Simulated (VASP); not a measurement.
Cu2Mo, 12 atoms in the cell. The typed cell holds 12 atoms: a = 4.861 Å, b = 4.836 Å, c = 9.650 Å, α = 58.48°, β = 60.68°, γ = 59.63°. The cell was built by a generator and needn't be a form met in nature.

```yaml
Program: VASP 6.6.1
Task: relaxation of cell and atoms
Functional: PBE
Potentials_or_basis: VASP PAW PBE potentials, release 64 (Cu, Mo_sv)
Cutoff: 520 eV
k_mesh: 4 × 4 × 4
Occupations: gaussian, width 0.15 eV
Spin: no spin polarisation
Further_INCAR_settings: PREC = Normal; LREAL = Auto; ALGO = Fast; EDIFF = 1e-05; ISYM = 0; IBRION = 2; EDIFFG = -0.03; NSW = 110; ISIF = 3
```

Potentials or basis: VASP PAW PBE potentials, release 64 (Cu, Mo_sv).

The run is started by

```bash
$ cat potpaw_PBE.64/Cu/POTCAR potpaw_PBE.64/Mo_sv/POTCAR > POTCAR
$ mpirun -np 4 vasp_std > vasp.out
```

Hardware: 4 MPI ranks on Intel(R) Xeon(R) Platinum 8488C (Sapphire Rapids) (shared host).

Question: Estimate the wall time of this run.

Answer: It took 55 min on 4 MPI ranks on Intel(R) Xeon(R) Platinum 8488C (Sapphire Rapids), on a shared host, peak memory 0.42 GiB a rank. Counts: scf iterations 420, k points 36, ion steps 48.
